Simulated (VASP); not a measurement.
Data:

```xyz
3
Lattice="0.0000 3.1218 3.1218 3.1218 0.0000 3.1218 3.1218 3.1218 0.0000" Properties=species:S:1:pos:R:3 pbc="T T T"
Ba     0.0000     0.0000     0.0000
F      1.5609     1.5609     1.5609
F      4.6826     4.6826     4.6826
```

Computed with TPSS meta-GGA, VASP's PBE PAW potentials (set 64) (plane waves; VASP). Settings: 520 eV cut-off, 7×7×7 Γ-centred mesh, tetrahedra with Blöchl corrections, potentials Ba_sv F.

Unless said otherwise, spin-orbit coupling is left out, though it shifts the bands of the heavy elements here.

### Question
Tabulate the total density of states (states/eV per cell) against energy (eV; zero at the valence-band maximum or, without a gap, the Fermi level).

### Answer

```
E (eV) | DOS (states/eV)
    -9.99 |  0.00
    -9.15 |  0.00
    -8.31 | ############################## 16.8
    -7.47 |  0.00
    -6.63 |  0.00
    -5.79 |  0.00
    -4.95 |  0.00
    -4.23 |  0.00
    -3.39 |  0.00
    -2.55 |  0.00
    -1.71 |  0.00
    -0.87 | ########### 6.24
    -0.03 | ############### 8.21
     0.81 |  0.00
     1.65 |  0.00
     2.49 |  0.00
     3.33 |  0.00
     4.17 |  0.00
     4.89 |  0.00
     5.73 |  0.00
     6.57 |  0.00
     7.41 |  0.03
     8.25 | #### 2.38
     9.09 |  0.10
     9.93 | ##### 2.59
```
Each row gives the density of states at that energy, not an average over the step, so bands narrower than the step can be missed or look too heavy, and the rows can't be summed to count electrons.

Within 2 eV below the valence-band maximum the largest weight inside VASP's projection spheres is F p.

The compound is BaF2 in the fluorite structure. It was relaxed first.
